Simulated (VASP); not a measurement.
# GdSeCl in VASP: notebook, part 2 of 2

VASP 6.6.1.

### Step 4. Relaxation of the atoms, PBE+D3(BJ)+U, collinear spin, typed start (biaxial strain -0.020, atoms relaxed)

Input file INCAR:

```
SYSTEM = GdSeCl
PREC = Accurate
ENCUT = 520
EDIFF = 1E-6
ISMEAR = 0
SIGMA = 0.02
LREAL = .False.
LASPH = .True.
NELM = 150
ALGO = Normal
ISIF = 2
LWAVE = .False.
LCHARG = .False.
ISPIN = 2
MAGMOM = 7.71 0 0
LORBIT = 11
LMAXMIX = 6
LDAU = .True.
LDAUTYPE = 2
LDAUL = 3 -1 -1
LDAUU = 6 0 0
LDAUJ = 0 0 0
LDAUPRINT = 1
LDIPOL = .True.
IDIPOL = 3
DIPOL = 0.5 0.5 0.500
GGA = PE
IVDW = 12
IBRION = 2
NSW = 60
EDIFFG = -0.01
```

Input file KPOINTS:

```
regular mesh
0
Gamma
  9 9 1
  0 0 0
```

Input file POSCAR:

```
GdSeCl
1.0
    3.8688526833      0.0000000000      0.0000000000
   -1.9344263417      3.3505247072      0.0000000000
    0.0000000000      0.0000000000     32.0000000000
Gd Se Cl
1 1 1
Direct
    0.0000000000      0.0000000000      0.5022150896
    0.3333333333      0.6666666667      0.5520779450
    0.3333333333      0.6666666667      0.4457069654
```

Potentials or basis: VASP PAW PBE potentials, release 64 (Gd, Se, Cl).

The run is started by

```
> cat potpaw_PBE.64/Gd/POTCAR potpaw_PBE.64/Se/POTCAR potpaw_PBE.64/Cl/POTCAR > POTCAR
> mpirun -np 1 vasp_std > vasp.out
```

OUTCAR:

```text
SYSTEM = GdSeCl
   PREC = Accurate
   ENCUT = 520
   EDIFF = 1E-6
   ISMEAR = 0
   LREAL = .False.
   LASPH = .True.
   NELM = 150
   ISIF = 2
   ISPIN = 2
   LORBIT = 11
   GGA = PE
   IVDW = 12
   IBRION = 2
   NSW = 60
   EDIFFG = -0.01
 IVDW          = 12

 ion  position               nearest neighbor table
   1  0.000  0.000  0.502-   2 2.75   2 2.75   2 2.75   3 2.87   3 2.87   3 2.87
   2  0.333  0.667  0.552-   1 2.75   1 2.75   1 2.75
   3  0.333  0.667  0.446-   1 2.87   1 2.87   1 2.87
[... 1050 lines left out ...]

------------------------ aborting loop because EDIFF is reached ----------------------------------------

 vacuum level on the upper side and lower side of the slab       (xc-potential included)         0.356        -0.347

 Edisp (eV)   -0.67397

 E8    (eV) :    -0.3187

  FORCE on cell =-STRESS in cart. coord.  units (eV):
  Direction    XX          YY          ZZ          XY          YZ          ZX
  --------------------------------------------------------------------------------------
  -------------------------------------------------------------------------------------
  Total       1.11014     1.11014    -0.03532    -0.00000     0.00000     0.00000
  in kB       4.28788     4.28788    -0.13644    -0.00000     0.00000     0.00000
  external pressure =        2.81 kB  Pullay stress =        0.00 kB
[... 18 lines left out ...]
  FREE ENERGIE OF THE ION-ELECTRON SYSTEM (eV)
  ---------------------------------------------------
  free  energy   TOTEN  =       -22.7617140643 eV

  energy  without entropy=      -22.7617140643  energy(sigma->0) =      -22.76171406

 reached required accuracy - stopping structural energy minimisation

 vacuum level on the upper side and lower side of the slab         2.018         1.255

 total charge

# of ion       s       p       d       f       tot
--------------------------------------------------
    1        2.038   5.622   0.544   6.967  15.171
    2        1.460   2.425   0.020   0.000   3.905
    3        1.598   3.539   0.000   0.000   5.137
--------------------------------------------------
tot          5.096  11.586   0.565   6.967  24.213

 magnetization (x)

# of ion       s       p       d       f       tot
--------------------------------------------------
    1       -0.004  -0.088   0.069   6.901   6.879
    2       -0.003  -0.069   0.001   0.000  -0.071
    3       -0.001  -0.020   0.000   0.000  -0.020
--------------------------------------------------
tot         -0.007  -0.176   0.070   6.901   6.788
```

CONTCAR:

```text
GdSeCl
   1.00000000000000
     3.8688526833000001    0.0000000000000000    0.0000000000000000
    -1.9344263417000001    3.3505247072000000    0.0000000000000000
     0.0000000000000000    0.0000000000000000   32.0000000000000000
  Gd              Se              Cl
     1     1     1
Direct
     0.0000000000000000    0.0000000000000000    0.5019998907860073
     0.3333333332999970    0.6666666667000030    0.5529269381515306
     0.3333333332999970    0.6666666667000030    0.4450731710624621

  0.00000000E+00  0.00000000E+00  0.00000000E+00
  0.00000000E+00  0.00000000E+00  0.00000000E+00
  0.00000000E+00  0.00000000E+00  0.00000000E+00
```

Run time: 37 min. Hardware: 1 thread of AMD EPYC 7R13 (Zen 3), shared host; peak memory 0.82 GiB.

Results:

* Free energy: -22.7617 eV
* Energy gained by relaxing: 2.2 meV/atom
* Ionic steps: 5
* Band gap on the k mesh: 2.02 eV, indirect (least direct gap 2.16 eV)
* Net moment: 7.00 μB per cell
* Site moments: Gd +6.88; Se -0.07; Cl -0.02 μB
* Valence electrons inside the program's atomic spheres: Gd 15.17; Se 3.90; Cl 5.14
* Dispersion energy per atom: -0.225 eV

The path:
| step | energy change (eV) | largest force (eV/Å) | pressure (GPa) |
| --- | --- | --- | --- |
| 1 | 0.0000 | 0.3410 | 0.46 |
| 2 | -0.0052 | 0.1220 | 0.36 |
| 3 | -0.0055 | 0.1210 | 0.33 |
| 4 | -0.0064 | 0.0516 | 0.30 |
| 5 | -0.0066 | 0.0011 | 0.28 |

Final structure:
```xyz
3
Lattice="3.8689 0.0000 0.0000 -1.9344 3.3505 0.0000 0.0000 0.0000 32.0000" Properties=species:S:1:pos:R:3 pbc="T T T"
Gd    0.0000    0.0000   16.0640
Se    0.0000    2.2337   17.6937
Cl    0.0000    2.2337   14.2423
```

Eigenvalues of the final occupation matrices:
```
    site  spin  trace                         eigenvalues
site 1 f     1   6.94  0.99 0.99 0.99 0.99 0.99 0.99 0.99
site 1 f     2   0.03  0.00 0.00 0.00 0.00 0.00 0.01 0.01
```

Caveat: spin-orbit coupling is left out, which moves the levels of the heavy elements. The state reached can hang on the start; a lower one may exist.

### Step 5. Single point, PBE+D3(BJ)+U, collinear spin, typed start

Input file INCAR:

```
SYSTEM = GdSeCl
PREC     = Accurate       ! precision mode
ENCUT    = 520            ! plane-wave cutoff, eV
EDIFF    = 1E-6           ! SCF threshold, eV
ISMEAR   = 0              ! smearing method
SIGMA    = 0.02           ! smearing width, eV
LREAL    = .FALSE.        ! projectors in reciprocal space
LASPH    = .TRUE.         ! aspherical terms in the spheres
NELM     = 150            ! most SCF steps
ALGO     = Normal         ! electronic algorithm
ISIF     = 2              ! what is computed and relaxed
LWAVE    = .FALSE.        ! write WAVECAR
LCHARG   = .TRUE.         ! write CHGCAR
ISPIN    = 2              ! spin polarisation
MAGMOM   = 7.71 0 0       ! initial moments
LORBIT   = 11             ! projections on sites
LMAXMIX  = 6              ! l up to which the mixer works
LDAU     = .TRUE.         ! DFT+U
LDAUTYPE = 2            
LDAUL    = 3 -1 -1        ! shell
LDAUU    = 6 0 0          ! U, eV
LDAUJ    = 0 0 0        
LDAUPRINT= 1            
LDIPOL   = .TRUE.       
IDIPOL   = 3            
DIPOL    = 0.5 0.5 0.500
GGA      = PE             ! functional
IVDW     = 12             ! dispersion correction
LELF     = .TRUE.         ! ELF
LVHAR    = .TRUE.       
LVACPOTAV= .TRUE.       
NBANDS   = 26             ! bands
```

Input file KPOINTS:

```
regular mesh
0
G
  9 9 1
  0 0 0
```

Input file POSCAR:

```
GdSeCl
1.0
    3.9478088605      0.0000000000      0.0000000000
   -1.9739044303      3.4189027624      0.0000000000
    0.0000000000      0.0000000000     32.0000000000
Gd Se Cl
1 1 1
Direct
    0.0000000000      0.0000000000      0.5022150896
    0.3333333333      0.6666666667      0.5520779450
    0.3333333333      0.6666666667      0.4457069654
```

The run is started by

```
> cat potpaw_PBE.64/Gd/POTCAR potpaw_PBE.64/Se/POTCAR potpaw_PBE.64/Cl/POTCAR > POTCAR
> mpirun -np 1 vasp_std > vasp.out
```

Run time: 8.6 min. Hardware: 1 thread of AMD EPYC 9R45 (Zen 5), shared host; peak memory 0.83 GiB.

Results (log left out):

```
Free energy                                           : -22.7857 eV
Largest force                                         : 0.027 eV/Å
Band gap on the k mesh                                : 2.20 eV, indirect (least direct gap 2.27 eV)
Net moment                                            : 7.00 μB per cell
Site moments                                          : Gd +6.88; Se -0.07; Cl -0.02 μB
Valence electrons inside the program's atomic spheres : Gd 15.15; Se 3.90; Cl 5.13
Dispersion energy per atom                            : -0.216 eV
Ionisation potential of the upper face                : 7.16 eV
```

Forces on the atoms (eV/Å):
```
Gd   0.000  0.000 -0.012
Se   0.000  0.000  0.027
Cl   0.000  0.000 -0.015
```

Levels at points of the mesh, in eV from the valence-band top:
Spin up:
```csv
k point,band 16,band 17,band 18,band 19,band 20,band 21,band 22,band 23
"(0.00, 0.00, 0.00)",-2.38,-0.61,-0.08,-0.08,3.59,3.78,3.93,3.93
```
Spin down:
```
           k point  band 10  band 11  band 12  band 13  band 14  band 15
(0.00, 0.00, 0.00)    -0.61     0.00     0.00     3.42     4.10     4.33
```

Eigenvalues of the final occupation matrices:
```tsv
site	spin	trace	eigenvalues
site 1 f	1	6.94	0.99 0.99 0.99 0.99 0.99 0.99 0.99
site 1 f	2	0.03	0.00 0.00 0.00 0.00 0.00 0.01 0.01
```

Caveat: spin-orbit coupling is left out, which moves the levels of the heavy elements. The state reached can hang on the start; a lower one may exist.

### Step 6. Single point, PBE+D3(BJ)+U, collinear spin, typed start

Input file INCAR:

```
SYSTEM = GdSeCl
PREC = Accurate ; ENCUT = 520
EDIFF = 1E-6 ; ISMEAR = 0
SIGMA = 0.02 ; LREAL = .False.
LASPH = .True. ; NELM = 150
ALGO = Normal ; ISIF = 2
LWAVE = .False. ; LCHARG = .False.
ISPIN = 2 ; MAGMOM = 7.71 0 0
LORBIT = 11 ; LMAXMIX = 6
LDAU = .True. ; LDAUTYPE = 2
LDAUL = 3 -1 -1 ; LDAUU = 6 0 0
LDAUJ = 0 0 0 ; LDAUPRINT = 1
LDIPOL = .True. ; IDIPOL = 3
DIPOL = 0.5 0.5 0.500 ; GGA = PE
IVDW = 12 ; NBANDS = 26
```

Input file KPOINTS:

```
Automatic mesh
0
Gamma
  9 9 1
  0 0 0
```

POSCAR is that of step 5.

Potentials or basis: VASP PAW PBE potentials, release 64 (Gd, Se, Cl).

The run is started by

```
> cat potpaw_PBE.64/Gd/POTCAR potpaw_PBE.64/Se/POTCAR potpaw_PBE.64/Cl/POTCAR > POTCAR
> mpirun -np 1 vasp_std > vasp.out
```

It took 8.3 min on 1 thread of AMD EPYC 9R45 (Zen 5), shared host; peak memory 0.83 GiB.

Results (log left out):

```yaml
Free_energy: -22.7857 eV
Largest_force: 0.027 eV/Å
Band_gap_on_the_k_mesh: 2.20 eV, indirect (least direct gap 2.27 eV)
Net_moment: 7.00 μB per cell
Site_moments: Gd +6.88; Se -0.07; Cl -0.02 μB
Valence_electrons_inside_the_program's_atomic_spheres: Gd 15.15; Se 3.90; Cl 5.13
Dispersion_energy_per_atom: -0.216 eV
```

Forces on the atoms (eV/Å):
```
Gd   0.000  0.000 -0.012
Se   0.000  0.000  0.027
Cl   0.000  0.000 -0.015
```

Levels at points of the mesh, in eV from the valence-band top:
Spin up:
```tsv
k point	band 15	band 16	band 17	band 18	band 19	band 20	band 21	band 22	band 23	band 24
(0.00, 0.00, 0.00)	-2.38	-2.38	-0.61	-0.08	-0.08	3.59	3.78	3.93	3.93	5.17
```
Spin down:
```csv
k point,band 8,band 9,band 10,band 11,band 12,band 13,band 14,band 15,band 16,band 17
"(0.00, 0.00, 0.00)",-2.38,-2.38,-0.61,0.00,0.00,3.42,4.10,4.33,4.33,4.46
```

Eigenvalues of the final occupation matrices:
```
    site  spin  trace                         eigenvalues
site 1 f     1   6.94  0.99 0.99 0.99 0.99 0.99 0.99 0.99
site 1 f     2   0.03  0.00 0.00 0.00 0.00 0.00 0.01 0.01
```

Caveat: spin-orbit coupling is left out, which moves the levels of the heavy elements.

### Step 7. Single point, PBE+D3(BJ)+U, collinear spin, typed start

Input file INCAR:

```
PREC     = Accurate       # precision mode
ENCUT    = 520            # plane-wave cutoff, eV
EDIFF    = 1E-6           # SCF threshold, eV
ISMEAR   = 0              # smearing method
SIGMA    = 0.02           # smearing width, eV
LREAL    = F              # projectors in reciprocal space
LASPH    = T              # aspherical terms in the spheres
NELM     = 150            # most SCF steps
ALGO     = Fast           # electronic algorithm
ISIF     = 2              # what is computed and relaxed
LWAVE    = F              # write WAVECAR
LCHARG   = F              # write CHGCAR
ISPIN    = 2              # spin polarisation
MAGMOM   = 7.71 0 0       # initial moments
LORBIT   = 11             # projections on sites
LMAXMIX  = 6              # l up to which the mixer works
LDAU     = T              # DFT+U
LDAUTYPE = 2            
LDAUL    = 3 -1 -1        # shell
LDAUU    = 6 0 0          # U, eV
LDAUJ    = 0 0 0        
LDAUPRINT= 1            
LDIPOL   = T            
IDIPOL   = 3            
DIPOL    = 0.5 0.5 0.500
GGA      = PE             # functional
IVDW     = 12             # dispersion correction
NBANDS   = 26             # bands
```

Input file KPOINTS:

```
regular mesh
0
Gamma
  9 9 1
```

Input file POSCAR:

```
GdSeCl
1.0
    3.9485164027      0.0000000000      0.0000000000
   -1.9742582014      3.4195155120      0.0000000000
    0.0000000000      0.0000000000     32.0000000000
Gd Se Cl
1 1 1
Direct
    0.0000000000      0.0000000000      0.5022293026
    0.3333333333      0.6666666667      0.5520647415
    0.3333333333      0.6666666667      0.4457059559
```

Potentials or basis: VASP PAW PBE potentials, release 64 (Gd, Se, Cl).

The run is started by

```
> cat potpaw_PBE.64/Gd/POTCAR potpaw_PBE.64/Se/POTCAR potpaw_PBE.64/Cl/POTCAR > POTCAR
> mpirun -np 1 vasp_std > vasp.out
```

OUTCAR:

```text
PREC = Accurate
   ENCUT = 520
   EDIFF = 1E-6
   ISMEAR = 0
   LREAL = F
   LASPH = T
   NELM = 150
   ISIF = 2
   ISPIN = 2
   LORBIT = 11
   GGA = PE
   IVDW = 12
 IVDW          = 12

 ion  position               nearest neighbor table
   1  0.000  0.000  0.502-   2 2.78   2 2.78   2 2.78   3 2.91   3 2.91   3 2.91
   2  0.333  0.667  0.552-   1 2.78   1 2.78   1 2.78
   3  0.333  0.667  0.446-   1 2.91   1 2.91   1 2.91

  LATTYP: Found a hexagonal cell.
 ALAT       =     3.9485164027
 C/A-ratio  =     8.1043097550

  Lattice vectors:

 A1 = (   3.9485164027,   0.0000000000,   0.0000000000)
 A2 = (  -1.9742582014,   3.4195155120,   0.0000000000)
 A3 = (   0.0000000000,   0.0000000000,  32.0000000000)

Analysis of symmetry for initial positions (statically):
=====================================================================
 Subroutine PRICEL returns:
 Original cell was already a primitive cell.

 Routine SETGRP: Setting up the symmetry group for a
 hexagonal supercell.

 Subroutine GETGRP returns: Found  6 space group operations
 (whereof  6 operations were pure point group operations)
 out of a pool of 24 trial point group operations.

The static configuration has the point symmetry C_3v.

Analysis of symmetry for dynamics (positions and initial velocities):
=====================================================================
 Subroutine PRICEL returns:
 Original cell was already a primitive cell.

 Routine SETGRP: Setting up the symmetry group for a
 hexagonal supercell.

 Subroutine GETGRP returns: Found  6 space group operations
 (whereof  6 operations were pure point group operations)
 out of a pool of 24 trial point group operations.

The dynamic configuration has the point symmetry C_3v.

Analysis of structural, dynamic, and magnetic symmetry:
[... 201 lines left out ...]

 val. band max:       -5.2249852475   @ k =   0.0000   0.0000   0.0000
 cond. band min:      -3.0219543634   @ k =   0.2222   0.2222   0.0000
 fundamental gap:      2.2030308840
 Fermi energy:        -5.1416701684

 spin component 1

 k-point     1 :       0.0000    0.0000    0.0000
  band No.  band energies     occupation
      1     -49.4608      1.00000
      2     -26.8469      1.00000
      3     -26.7120      1.00000
      4     -26.7120      1.00000
      5     -19.7306      1.00000
      6     -15.9047      1.00000
[... 337 lines left out ...]
     25       2.9863      0.00000
     26       3.6035      0.00000
 Fermi energy:        -5.1416701684

 spin component 2

 k-point     1 :       0.0000    0.0000    0.0000
  band No.  band energies     occupation
      1     -46.3029      1.00000
      2     -24.7028      1.00000
      3     -24.4721      1.00000
      4     -24.4721      1.00000
      5     -19.7025      1.00000
      6     -15.8736      1.00000
[... 337 lines left out ...]
     25       3.3856      0.00000
     26       4.5924      0.00000

------------------------ aborting loop because EDIFF is reached ----------------------------------------

 vacuum level on the upper side and lower side of the slab       (xc-potential included)         0.380        -0.311

 Edisp (eV)   -0.64725

 E8    (eV) :    -0.3060

  FORCE on cell =-STRESS in cart. coord.  units (eV):
  Direction    XX          YY          ZZ          XY          YZ          ZX
  --------------------------------------------------------------------------------------
  -------------------------------------------------------------------------------------
  Total       0.03596     0.03596     0.03818    -0.00000     0.00000    -0.00000
  in kB       0.13335     0.13335     0.14159    -0.00000     0.00000    -0.00000
  external pressure =        0.14 kB  Pullay stress =        0.00 kB

 VOLUME and BASIS-vectors are now :
 -----------------------------------------------------------------------------
  energy-cutoff  :      520.00
  volume of cell :      432.06
      direct lattice vectors                 reciprocal lattice vectors
     3.948516403  0.000000000  0.000000000     0.253259680  0.146219544  0.000000000
    -1.974258201  3.419515512  0.000000000     0.000000000  0.292439089  0.000000000
     0.000000000  0.000000000 32.000000000     0.000000000  0.000000000  0.031250000

 POSITION                                       TOTAL-FORCE (eV/Angst)
 -----------------------------------------------------------------------------------
      0.00000      0.00000     16.07134         0.000000     -0.000000     -0.019113
     -0.00000      2.27968     17.66607         0.000000     -0.000000      0.031968
     -0.00000      2.27968     14.26259        -0.000000      0.000000     -0.012855
 -----------------------------------------------------------------------------------
    total drift:                                0.000000     -0.000000     -0.000312

  FREE ENERGIE OF THE ION-ELECTRON SYSTEM (eV)
  ---------------------------------------------------
  free  energy   TOTEN  =       -22.7857113678 eV

  energy  without entropy=      -22.7857113678  energy(sigma->0) =      -22.78571137

 vacuum level on the upper side and lower side of the slab         2.025         1.326

 total charge

# of ion       s       p       d       f       tot
--------------------------------------------------
    1        2.036   5.619   0.527   6.966  15.148
    2        1.458   2.423   0.019   0.000   3.900
    3        1.597   3.535   0.000   0.000   5.132
--------------------------------------------------
tot          5.091  11.577   0.545   6.966  24.180

 magnetization (x)

# of ion       s       p       d       f       tot
--------------------------------------------------
    1       -0.004  -0.088   0.068   6.903   6.879
    2       -0.003  -0.067   0.001   0.000  -0.069
    3       -0.001  -0.019   0.000   0.000  -0.020
--------------------------------------------------
tot         -0.008  -0.175   0.069   6.903   6.790
```

OSZICAR:

```text
N       E                     dE             d eps       ncg     rms          rms(c)
DAV:   1     0.323463368909E+03    0.32346E+03   -0.10340E+04  1602   0.235E+03
DAV:   2     0.764197685237E+02   -0.24704E+03   -0.21314E+03  1958   0.538E+02
[... 13 lines left out ...]
RMM: 121    -0.221384387184E+02   -0.25634E-04   -0.95504E-07  1237   0.215E-02    0.105E-02
RMM: 122    -0.221384439907E+02   -0.52723E-05   -0.74882E-07  1186   0.203E-02    0.384E-03
RMM: 123    -0.221384525399E+02   -0.85492E-05   -0.80234E-07  1176   0.208E-02    0.532E-03
RMM: 124    -0.221384569749E+02   -0.44350E-05   -0.37413E-07  1124   0.194E-02    0.218E-03
RMM: 125    -0.221384600807E+02   -0.31058E-05   -0.56796E-07  1151   0.206E-02    0.446E-03
RMM: 126    -0.221384592048E+02    0.87588E-06   -0.49716E-07  1098   0.197E-02
   1 F= -.22785711E+02 E0= -.22785711E+02  d E =-.407403E-11  mag=     7.0000
```

Run time: 32 min. Hardware: 1 thread of AMD EPYC 9R45 (Zen 5), shared host; peak memory 0.81 GiB.

Results:

```yaml
Free_energy: -22.7857 eV
Largest_force: 0.032 eV/Å
Band_gap_on_the_k_mesh: 2.20 eV, indirect (least direct gap 2.27 eV)
Net_moment: 7.00 μB per cell
Site_moments: Gd +6.88; Se -0.07; Cl -0.02 μB
Valence_electrons_inside_the_program's_atomic_spheres: Gd 15.15; Se 3.90; Cl 5.13
Dispersion_energy_per_atom: -0.216 eV
```

Forces in eV/Å, atoms in the order of the input:
```
Gd   0.000  0.000 -0.019
Se   0.000  0.000  0.032
Cl   0.000  0.000 -0.013
```

Eigenvalues of the final occupation matrices:
```csv
site,spin,trace,eigenvalues
site 1 f,1,6.94,0.99 0.99 0.99 0.99 0.99 0.99 0.99
site 1 f,2,0.03,0.00 0.00 0.00 0.00 0.00 0.01 0.01
```

Caveat: spin-orbit coupling is left out, which moves the levels of the heavy elements. The state reached can hang on the start; a lower one may exist.

### Step 8. The runs side by side

```tsv
task	cell	gap on the mesh (eV)	moment (μB)	largest force (eV/Å)
single point	biaxial strain +0.070, atoms relaxed	2.07	7.00	0.02
single point	biaxial strain -0.020, atoms relaxed	2.02	7.00	0.02
relaxation of the atoms	atoms relaxed from: biaxial strain -0.020, atoms relaxed	2.02	7.00	-
single point	P3m1, 143.97 Å³/atom	2.20	7.00	0.03
single point	P3m1, 144.02 Å³/atom	2.20	7.00	0.03
```

Alike in all rows: level PBE+D3(BJ)+U; potentials or basis VASP PAW PBE potentials, release 64 (Gd, Se, Cl); spin collinear, typed start; Gd f U = 6.0 eV; k mesh 9 × 9 × 1; cutoff (eV) 520; smearing gaussian 0.02 eV.

Caveats: spin-orbit coupling is left out, which moves the levels of the heavy elements.

Absolute energies hang on the potentials; compare differences alone.
